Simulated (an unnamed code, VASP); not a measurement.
# SiSnH2: VASP beside the unnamed code

Aim: how closely do two programs agree when they are given the same cell, functional and k mesh? The cell is taken from a series of runs on this material, whose earlier steps may have relaxed, scaled, displaced or heated it; both programs get it as it stands.

Program: the unnamed code. Level of theory: plane waves, with VASP 6.6.1 beside it; HSE06. Results are calculated unless marked as measured.

**1. Starting point**

The cell holds 4 atoms: 1 Si, 1 Sn and 2 H. Its edges and angles: a = 4.310 Å, b = 4.310 Å, c = 31.200 Å, α = 90.0°, β = 90.0°, γ = 120.0°. Vacuum lies along c.

Structure file:

```cif
data_structure
_symmetry_space_group_name_H-M 'P 1'
_symmetry_Int_Tables_number 1
_cell_length_a 4.3101
_cell_length_b 4.3101
_cell_length_c 31.2000
_cell_angle_alpha 90.000
_cell_angle_beta 90.000
_cell_angle_gamma 120.000
_cell_volume 501.95
loop_
_atom_site_label
_atom_site_type_symbol
_atom_site_fract_x
_atom_site_fract_y
_atom_site_fract_z
_atom_site_occupancy
Si1 Si 0.33333 0.66667 0.51607 1
Sn2 Sn 0.66667 0.33333 0.49132 1
H3 H 0.33333 0.66667 0.56422 1
H4 H 0.66667 0.33333 0.43578 1
```

**2. The unnamed code: single point, HSE06**

The unnamed code runs on its PAW soft_1 files.

With cell and atoms fixed, the geometry can't cause a difference; cores, projectors, grids and the points listed under the comparison can.

input.yaml reads:

```yaml
crystal:
  lattice:
    - [4.3100881265, 0.0, 0.0]
    - [-2.1550440633, 3.7326458101, 0.0]
    - [0.0, 0.0, 31.2]
  atoms:
    - { symbol: Si, position: [0.3333333333, 0.6666666667, 0.5160685987] }
    - { symbol: Sn, position: [0.6666666667, 0.3333333333, 0.4913230275] }
    - { symbol: H, position: [0.3333333333, 0.6666666667, 0.5642213614] }
    - { symbol: H, position: [0.6666666667, 0.3333333333, 0.4357786386] }
  periodic: [true, true, false]
kpoints:
  mp_grid: { grid: [3, 3, 1] }
  band_path:
    path: [[0.0, 0.0, 0.0], [0.5, 0.0, 0.0], [0.3333333333, 0.3333333333, 0.0]]
    npoints: 1
hamiltonian:
  xc: hse06
  pseudopotentials: { kind: paw, paw: { folder: soft_1 } }
scf:
  occupations: { method: fixed }
  n_extra_bands: 5
  convergence: { dr2_threshold: 1.0e-10 }
output:
  eigenvalues: true
```

Command:

```
dft run input.yaml --threads 4 --pin off --max-ram 17510MiB --backend cpu --events-out ev --progress --plain --runs-dir out
```

Numbers of over 12 decimals in the logs are rounded to 6 here.

Output:

```text
scf.n_extra_bands = 5 over 10 filled bands (N_el = 20.0): the run solves 15 bands
Engine: dft, aarch64-unknown-linux-gnu
Pseudopotentials: kind: paw
Pseudopotential: Si, paw, valence charge 4, recommended cutoff 420 eV (normal), soft_1/Si.paw
Pseudopotential: Sn, paw, valence charge 14, recommended cutoff 420 eV (normal), soft_1/Sn.paw
Pseudopotential: H, paw, valence charge 1, recommended cutoff 420 eV (normal), soft_1/H.paw
Functional definition: HSE06
  parameter a = 0.25
  parameter omega = 0.11/bohr
  exchange = pbe_x - a*pbe_x_sr(omega) + a*exact_x_sr(omega)
  correlation = pbe_c
davidson cushion auto → on  (no smearing: the cushion is to keep the highest requested band from converging to the state above it; pin scf.eigensolver.cushion to override)
Crystal: 4 atoms, lattice volume = 501.947 Å³
Basis set: ecut = 420 eV, 9783 PW (Γ)
Bands: 15, of which v1, the nominal top of the filled ones, is band 10 counted from 1 (9 counted from 0)
Symmetry: 6 space group operations
Space group: P3m1 (ITA 156), of the structure as read, at distance tolerance 7.9e-5 Å
k-points: 3 of 9 (time reversal used)
Non-local potential: Si, projectors of the file, l = 0: 2, l = 1: 2, l = 2: 1
Non-local potential: Sn, projectors of the file, l = 0: 2, l = 1: 2, l = 2: 2, l = 3: 1
Non-local potential: H, projectors of the file, l = 0: 2, l = 1: 1
PAW form: soft (Blöchl's): semilocal exchange-correlation on the pseudo side does not see the compensation charge
PAW frozen core: Si, regenerated for the run's functional, and the local potential with it (the file was generated under x = pbe(κ = 0.804, μ = 0.219515), c = pbe(β = 0.066725))
PAW frozen core: Sn, regenerated for the run's functional, and the local potential with it (the file was generated under x = pbe(κ = 0.804, μ = 0.219515), c = pbe(β = 0.066725))
PAW one-centre angular grid: Si, 110 points (default); XC on 64 Gauss nodes
PAW one-centre angular grid: Sn, 590 points (default); XC on 64 Gauss nodes
PAW one-centre angular grid: H, 110 points (default); XC on 64 Gauss nodes
Initial density: superposition of atomic densities (neutral atoms: chi_scale 0, normalization atom)
Initial wavefunctions: pseudopotential atomic-orbital guess
Functional: x = pbe(κ = 0.804, μ = 0.219515), c = pbe(β = 0.066725), warm-up for x = pbe(κ = 0.804, μ = 0.219515) + 0.25 (exact − pbe) at short range (hse, ω = 0.207870 Å⁻¹), c = pbe(β = 0.066725); HSE06 as pw.x's `hse` composes it (authors' and Libxc's form: `xc: wpbeh`)
iter 1 solved again at ethr=1.19e-2 eV; its pass at ethr=1.00e-1 eV (dr2=2.38e0 eV) is discarded
SCF iter   1: F=—  HF=-6691.590704 eV  |F-HF|=—  |Δ(HF+E_count)|=         —  Δρ=2.16e-2  dr2=2.40e0  ethr=1.19e-2  ⟨swp⟩=3.7  Hψ=265  notcnv=0
preconditioner: auto → none  [insulator: Δε(μ)=1.446 eV  Ē_g=9.089 eV  n_scr=14 (ndim 8)  ℏωp=5.2 eV  f_vac=0.778]
SCF iter   2: F=—  HF=-6690.924094 eV  |F-HF|=—  |Δ(HF+E_count)|=   6.67e-1  Δρ=7.80e-3  dr2=3.72e-1  ethr=1.19e-2  ⟨swp⟩=3.3  Hψ=114  notcnv=0  defer=1
SCF iter   3: F=—  HF=-6690.962740 eV  |F-HF|=—  |Δ(HF+E_count)|=   3.86e-2  Δρ=4.13e-3  dr2=6.20e-1  ethr=1.86e-3  ⟨swp⟩=7.3  Hψ=153  notcnv=0  defer=1
iter 4 solved again at ethr=1.06e-4 eV; its pass at ethr=1.86e-3 eV (dr2=2.13e-2 eV) is discarded
SCF iter   4: F=—  HF=-6690.848833 eV  |F-HF|=—  |Δ(HF+E_count)|=   1.14e-1  Δρ=1.32e-3  dr2=2.24e-2  ethr=1.06e-4  ⟨swp⟩=5.3  Hψ=252  notcnv=0
SCF iter   5: F=—  HF=-6690.845819 eV  |F-HF|=—  |Δ(HF+E_count)|=   3.01e-3  Δρ=5.14e-4  dr2=8.78e-4  ethr=1.06e-4  ⟨swp⟩=3.3  Hψ=117  notcnv=0
SCF iter   6: F=-6690.846108 eV  HF=-6690.846092 eV  |F-HF|=1.62e-5  |Δ(HF+E_count)|=   2.73e-4  Δρ=1.76e-4  dr2=8.04e-5  ethr=4.39e-6  ⟨swp⟩=5.3  Hψ=164  notcnv=0
SCF 1 stopped early in 6 iterations: F = -6690.846108 eV  dr2 = 8.04e-5
  greatest PAW one-centre occupation: 0.990 electrons in one spin orbital (limit 2), on the Sn atom at site 1 (counted from 0), in its partial waves of l = 2
Initial density: handed on by an earlier stage of this run
Initial wavefunctions: those handed on with the density
Functional: x = pbe(κ = 0.804, μ = 0.219515) + 0.25 (exact − pbe) at short range (hse, ω = 0.207870 Å⁻¹), c = pbe(β = 0.066725); HSE06 as pw.x's `hse` composes it (authors' and Libxc's form: `xc: wpbeh`)
Exchange kernel: α = 0.2500, screened, ω = 0.2079 Å⁻¹, Wigner–Seitz truncation, v(0) = 1006.1653 eV·Å³, q-mesh 3×3×1, nearest image of the exchange supercell L = 12.93 Å, pair-density grid 20×20×128, without the augmentation charges, whose exchange is taken in its separable form by FFT convolution over the k-point mesh (sized by the pseudopotential files, 25×25×216 at the most)
Frozen-core exchange: fock
SCF iter   1: F=—  HF=-6695.572026 eV  |F-HF|=—  |Δ(HF+E_count)|=         —  Δρ=1.42e-3  dr2=6.75e-3  ethr=4.02e-6  ⟨swp⟩=13.0  Hψ=294  notcnv=0
preconditioner: auto → none  [insulator: Δε(μ)=2.003 eV  Ē_g=9.829 eV  n_scr=14 (ndim 8)  ℏωp=5.2 eV  f_vac=0.804]
SCF iter   2: F=—  HF=-6695.569872 eV  |F-HF|=—  |Δ(HF+E_count)|=   2.15e-3  Δρ=5.32e-4  dr2=1.16e-3  ethr=4.02e-6  ⟨swp⟩=4.0  Hψ=169  notcnv=0
SCF iter   3: F=—  HF=-6695.574465 eV  |F-HF|=—  |Δ(HF+E_count)|=   4.59e-3  Δρ=2.17e-4  dr2=1.58e-4  ethr=3.62e-6  ⟨swp⟩=4.3  Hψ=165  notcnv=0
SCF iter   4: F=—  HF=-6695.574426 eV  |F-HF|=—  |Δ(HF+E_count)|=   3.89e-5  Δρ=2.61e-5  dr2=1.18e-5  ethr=7.27e-7  ⟨swp⟩=3.0  Hψ=110  notcnv=0
SCF iter   5: F=-6695.574499 eV  HF=-6695.574500 eV  |F-HF|=8.44e-7  |Δ(HF+E_count)|=   7.37e-5  Δρ=2.21e-5  dr2=2.14e-6  ethr=2.07e-8  ⟨swp⟩=6.3  Hψ=202  notcnv=0  defer=4
SCF 2 stopped early in 5 iterations: F = -6695.574499 eV  dr2 = 2.14e-6
  greatest PAW one-centre occupation: 0.991 electrons in one spin orbital (limit 2), on the Sn atom at site 1 (counted from 0), in its partial waves of l = 2
hybrid outer 1: dexx = +5.484e-3 eV, tail = 1.89e-5 eV
Exchange kernel: α = 0.2500, screened, ω = 0.2079 Å⁻¹, Wigner–Seitz truncation, v(0) = 1006.1653 eV·Å³, q-mesh 3×3×1, nearest image of the exchange supercell L = 12.93 Å, pair-density grid 20×20×128, without the augmentation charges, whose exchange is taken in its separable form by FFT convolution over the k-point mesh (sized by the pseudopotential files, 25×25×216 at the most)
Frozen-core exchange: fock
SCF iter   1: F=—  HF=-6695.574429 eV  |F-HF|=—  |Δ(HF+E_count)|=         —  Δρ=1.01e-5  dr2=6.92e-7  ethr=4.73e-7  ⟨swp⟩=3.0  Hψ=113  notcnv=0
preconditioner: auto → none  [insulator: Δε(μ)=2.036 eV  Ē_g=9.844 eV  n_scr=14 (ndim 8)  ℏωp=5.2 eV  f_vac=0.805]
SCF iter   2: F=—  HF=-6695.574429 eV  |F-HF|=—  |Δ(HF+E_count)|=   1.09e-7  Δρ=4.45e-6  dr2=1.02e-7  ethr=2.78e-9  ⟨swp⟩=6.0  Hψ=172  notcnv=0  defer=1
SCF iter   3: F=—  HF=-6695.574429 eV  |F-HF|=—  |Δ(HF+E_count)|=   2.36e-7  Δρ=1.10e-6  dr2=1.43e-8  ethr=3.70e-10  ⟨swp⟩=5.0  Hψ=169  notcnv=0  defer=1
iter 4 solved again at ethr=2.53e-12 eV; its pass at ethr=6.29e-11 eV (dr2=5.06e-10 eV) is discarded
SCF iter   4: F=—  HF=-6695.574429 eV  |F-HF|=—  |Δ(HF+E_count)|=   3.17e-9  Δρ=3.49e-7  dr2=7.99e-10  ethr=2.53e-12  ⟨swp⟩=5.3  Hψ=286  notcnv=0  defer=1
SCF iter   5: F=—  HF=-6695.574429 eV  |F-HF|=—  |Δ(HF+E_count)|=   2.04e-9  Δρ=1.99e-7  dr2=2.11e-10  ethr=2.53e-12  ⟨swp⟩=6.0  Hψ=194  notcnv=0  defer=2
SCF iter   6: F=-6695.574429 eV  HF=-6695.574429 eV  |F-HF|=4.55e-12  |Δ(HF+E_count)|=  6.18e-11  Δρ=4.50e-8  dr2=1.56e-11  ethr=1.00e-12  ⟨swp⟩=5.7  Hψ=131  notcnv=0
SCF 3 converged in 6 iterations: F = -6695.574429 eV  dr2 = 1.56e-11
hybrid outer 2: dexx = +2.619e-7 eV, tail = 5.40e-9 eV, Δε = 2.28e-3 eV (about 5.79e-5 eV left of the loop's levels)
the search or the solves at the SCF's close seem to have found levels that the self-consistency loop had missed (the run counts 1). By its estimate they hold under 1e-12 electrons; where the run keeps them, the occupations were computed again with them
NSCF: frozen V_eff on 3 k-points
hybrid SCF converged: 2 outer / 11 inner (+6 warm-up), last move |dexx| = 2.62e-7 eV, tail = 5.40e-9 eV
Stability not checked: this state was not tested for a lower state beside it, because the functional holds exact exchange (a hybrid, or Hartree-Fock), whose exchange loop this test does not read (fock_operator; see scf.lower_state_search)
Free energy (F): -6695.574429 eV
Frozen-core exchange: fock
Harris-Foulkes:  -6695.574429 eV  (|F-HF|=4.55e-12)
Internal energy: -6695.574429 eV  (E = F + TS)
E sigma→0 (E₀):  -6695.574429 eV
Fermi energy:    -5.428680 eV
--- Per-component energies (eV) ---
  E_band       = -381.213413
  E_kinetic    = 233.795490
  E_local      = -16756.068513  (includes V_loc(G=0)·N_el)
  E_nonlocal   = 165.558777
  E_hartree    = 8243.096415
  E_xc         = -159.805134
  E_vxc        = -120.066990  (∫ρ·V_xc dr)
  E_exx        = -45.448978  (= α·E_x^exact, valence–valence)
  E_paw        = -4881.506135  (= ΣΔE_a)
  E_vpaw       = -299.725560  (= ΣTr[D̂ρ^β])
  E_aug_tail   = -0.001508  (compensation charges beyond the density's cutoff)
  E_ewald      = 6504.605398
  E_core_change = 0.199760  (= ΣΔE_core)
  E_smearing   = -0.000000  (= −TS)
  E_closure    = -0.000000  (closes the sum)
  Σ components = -6695.574429   (vs F -6695.574429, Δ=-9.09e-13)
--- Band table (eV) ---
  k-point 0: bands = [... 6 lower, -11.5519, -8.0245, -5.4287, -5.4287, -3.3931, -0.9166, -0.9166, -0.8723, ... 1 higher]
  k-point 1: bands = [... 6 lower, -12.0186, -8.7837, -8.1165, -6.5784, -2.6443, -0.6232, -0.2741, 0.6543, ... 1 higher]
  k-point 2: bands = [... 6 lower, -13.2200, -8.8085, -8.4130, -8.2664, -0.6154, -0.3570, -0.1176, 1.1745, ... 1 higher]
  the weakly bound empty levels are not read free of the cell's end (exact_exchange)
```

It took 36 s on 4 threads of Arm Neoverse N1, shared host; peak memory 1 GiB.

**3. VASP: single point, HSE06**

The same cell, functional and mesh now go to VASP, with its own data sets.

Lines of VASP's logs that name or quote its potential files are left out.

The run reads the wave functions of an earlier VASP run, which isn't shown here.

INCAR reads:

```
SYSTEM = SiSnH2
PREC = Accurate
ENCUT = 400
EDIFF = 1E-06
NELM = 100
ISMEAR = 0
SIGMA = 0.01
LREAL = .FALSE.
ALGO = Normal
LHFCALC = .TRUE.
AEXX = 0.25
GGA = PE
HFSCREEN = 0.208
LASPH = .TRUE.
NBANDS = 16
PRECFOCK = Fast
LORBIT = 11
LWAVE = .FALSE.
LCHARG = .FALSE.
NCORE = 4
ISIF = 2
LDIPOL = .TRUE.
IDIPOL = 3
DIPOL = 0.5 0.5 0.502
LVHAR = .TRUE.
```

POSCAR reads:

```
SiSnH2
1.0
    4.3100881265      0.0000000000      0.0000000000
   -2.1550440633      3.7326458101      0.0000000000
    0.0000000000      0.0000000000     31.2000000000
Si Sn H
1 1 2
Direct
    0.3333333333      0.6666666667      0.5160685987
    0.6666666667      0.3333333333      0.4913230275
    0.3333333333      0.6666666667      0.5642213614
    0.6666666667      0.3333333333      0.4357786386
```

KPOINTS reads:

```
Automatic mesh
0
Gamma
3 3 1
0 0 0
```

PAW data sets: Si, Sn_d and H (PBE family, release 64).

Command:

```
mpirun -np 4 vasp_std
```

Output:

```text
[banner, memory and clock lines left out]
running    4 mpi-ranks, on    1 nodes
 distrk:  each k-point on    4 cores,    1 groups
 distr:  one band on    4 cores,    1 groups

 POSCAR found type information on POSCAR SiSnH
 POSCAR found :  3 types and       4 ions
 LDA part: xc-table for (Slater+PW92), standard interpolation
 found WAVECAR, reading the header
 POSCAR, INCAR and KPOINTS ok, starting setup
 FFT: planning ... GRIDC
 FFT: planning ... GRID_SOFT
 FFT: planning ... GRID
 reading WAVECAR
 the WAVECAR file was read successfully
 initial charge from wavefunction
 entering main loop
       N       E                     dE             d eps       ncg     rms          rms(c)
DAV:   1    -0.176614064761E+02   -0.17661E+02   -0.48048E-01   128   0.672E+00    0.229E+00
DAV:   2    -0.176677168522E+02   -0.63104E-02   -0.35963E-02   152   0.127E+00    0.175E+00
DAV:   3    -0.176675584822E+02    0.15837E-03   -0.11689E-03   144   0.290E-01    0.107E+00
DAV:   4    -0.176674583987E+02    0.10008E-03   -0.19564E-04   144   0.107E-01    0.621E-01
DAV:   5    -0.176674371438E+02    0.21255E-04   -0.84003E-05   120   0.539E-02    0.357E-01
DAV:   6    -0.176674335561E+02    0.35877E-05   -0.17795E-05   152   0.263E-02    0.206E-01
DAV:   7    -0.176674329152E+02    0.64084E-06   -0.31138E-06   120   0.117E-02
   1 F= -.17667433E+02 E0= -.17667433E+02  d E =-.224398E-15
```

From OUTCAR (step 3):

```text
ion  position               nearest neighbor table
   1  0.333  0.667  0.516-   3 1.50   2 2.61   2 2.61   2 2.61
   2  0.667  0.333  0.491-   4 1.73   1 2.61   1 2.61   1 2.61
   3  0.333  0.667  0.564-   1 1.50
   4  0.667  0.333  0.436-   2 1.73

  LATTYP: Found a hexagonal cell.
 ALAT       =     4.3100881265
 C/A-ratio  =     7.2388311061

 Subroutine GETGRP returns: Found  6 space group operations
 (whereof  6 operations were pure point group operations)

The static configuration has the point symmetry C_3v.

 Found      3 irreducible k-points:

   k-points           NKPTS =      3   k-points in BZ     NKDIM =      9   number of bands    NBANDS=     16

   dimension x,y,z NGX =    28 NGY =   28 NGZ =  210
   dimension x,y,z NGXF=    56 NGYF=   56 NGZF=  420

   ENCUT  =  400.0 eV  29.40 Ry    5.42 a.u.   7.03  7.03 50.88*2*pi/ulx,y,z

   NELECT =      20.0000    total number of electrons

 k-points in reciprocal lattice and weights: Automatic mesh
   0.00000000  0.00000000  0.00000000       0.111
   0.33333333  0.00000000  0.00000000       0.667
   0.33333333  0.33333333  0.00000000       0.222

  exchange ACFDT corr.  =         0.00000000  see jH, gK, PRB 81, 115126

 dipolmoment           0.000000      0.000000     -0.025023 electrons x Angstroem

 average (electrostatic) potential at core
       1 -88.9279       2-103.9734       3 -35.9449       4 -35.8155

 E-fermi :  -4.2197

 k-point     1 :       0.0000    0.0000    0.0000
  band No.  band energies     occupation
    ...
      6     -14.9906      2.00000
      7     -10.3817      2.00000
      8      -6.8574      2.00000
      9      -4.2738      2.00000
     10      -4.2738      2.00000
     11      -2.2313      0.00000
     12       0.2502      0.00000
     13       0.2502      0.00000
     14       0.2977      0.00000
     15       0.7707      0.00000
    ...

 k-point     2 :       0.3333    0.0000    0.0000
  band No.  band energies     occupation
    ...
      6     -13.9337      2.00000
      7     -10.8510      2.00000
      8      -7.6210      2.00000
      9      -6.9500      2.00000
     10      -5.4206      2.00000
     11      -1.4805      0.00000
     12       0.5428      0.00000
     13       0.8944      0.00000
     14       1.8232      0.00000
     15       2.3272      0.00000
    ...

 k-point     3 :       0.3333    0.3333    0.0000
  band No.  band energies     occupation
    ...
      6     -12.5803      2.00000
      7     -12.0523      2.00000
      8      -7.6436      2.00000
      9      -7.2527      2.00000
     10      -7.0998      2.00000
     11       0.5502      0.00000
     12       0.8113      0.00000
     13       1.0493      0.00000
     14       2.3384      0.00000
     15       3.0338      0.00000
    ...

  Total       -0.4603066     -0.4603066     -0.8834734      0.0000000      0.0000000      0.0000000
  in kB       -1.4692656     -1.4692656     -2.8199834      0.0000000      0.0000000      0.0000000
  external PRESSURE =      -1.9195048 kB  Pullay stress =       0.0000000 kB

  energy-cutoff  :      400.00
  volume of cell :      501.95
      direct lattice vectors                 reciprocal lattice vectors
     4.310088127  0.000000000  0.000000000     0.232013818  0.133953240  0.000000000
    -2.155044063  3.732645810  0.000000000     0.000000000  0.267906480  0.000000000
     0.000000000  0.000000000 31.200000000     0.000000000  0.000000000  0.032051282

 POSITION                                       TOTAL-FORCE (eV/Angst)
 -----------------------------------------------------------------------------------
     -0.00000      2.48843     16.10134         0.000000     -0.000000      0.060793
      2.15504      1.24422     15.32928         0.000000      0.000000     -0.074625
     -0.00000      2.48843     17.60371        -0.000000     -0.000000     -0.192619
      2.15504      1.24422     13.59629        -0.000000     -0.000000      0.206452
 -----------------------------------------------------------------------------------
    total drift:                               -0.000002      0.000001      0.001321

  FREE ENERGIE OF THE ION-ELECTRON SYSTEM (eV)
  ---------------------------------------------------
  free  energy   TOTEN  =       -17.6674329152 eV

  energy  without entropy=      -17.6674329152  energy(sigma->0) =      -17.66743292

 vacuum level on the upper side and lower side of the slab         1.025         1.306

 total charge
# of ion       s       p       d       tot
------------------------------------------
    1        0.742   0.955   0.000   1.697
    2        1.093   1.412  10.009  12.514
    3        0.560   0.013   0.000   0.573
    4        0.517   0.008   0.000   0.526
--------------------------------------------------
tot          2.912   2.389  10.009  15.309
```

The k-mesh is coarse for exact exchange; levels may shift by about 0.1 eV on a finer one.

**4. Comparison**

Known differences besides the potentials themselves: exact exchange at q = 0 is treated differently, which shows on coarse meshes; VASP keeps PBE cores, the unnamed code makes them for the functional; fixed occupations in the unnamed code, narrow Gaussian smearing in VASP; the unnamed code cuts the interaction across the vacuum, VASP repeats the sheet with a dipole correction (LDIPOL); the cutoff is 420 eV in the unnamed code and 400 eV in VASP; VASP takes a coarser grid for exact exchange (PRECFOCK = Fast). Total energies have different zeros and are not compared.

The two programs side by side:

```csv
quantity,unnamed code,VASP,difference
gap on the k mesh (eV),2.036,2.042,-0.007
```

A gap on the mesh is an upper bound, since the band edges may lie between its points. Where the cell holds vacuum, a pressure given here is an average over it and none of the material.

**5. Results**

```json
{
  "difference in gap on the k mesh (single point, HSE06)": "-0.0070 eV"
}
```

In words: The difference in gap on the k mesh is -0.0070 eV (single point, HSE06), within the 0.08 eV picked in this series as the mark of a large difference. Such differences can come from data sets, numerical settings and the points named under the comparisons, not from the functional's error against experiment.

[Lines on the potential files, build, host, timing and source positions are cut from VASP's logs without a mark.]

[Logs are printed without paths, hosts, clocks, repeated set-up lines and the standing remarks that a program may print on its own settings, such as how far it seeks lower states.]

[Hosts, paths, dates, database ids (printed as entryN), source tags and the programs' standing remarks are cut or masked in the printed files.]

[VASP runs that did not converge can be left out without a line of their own.]
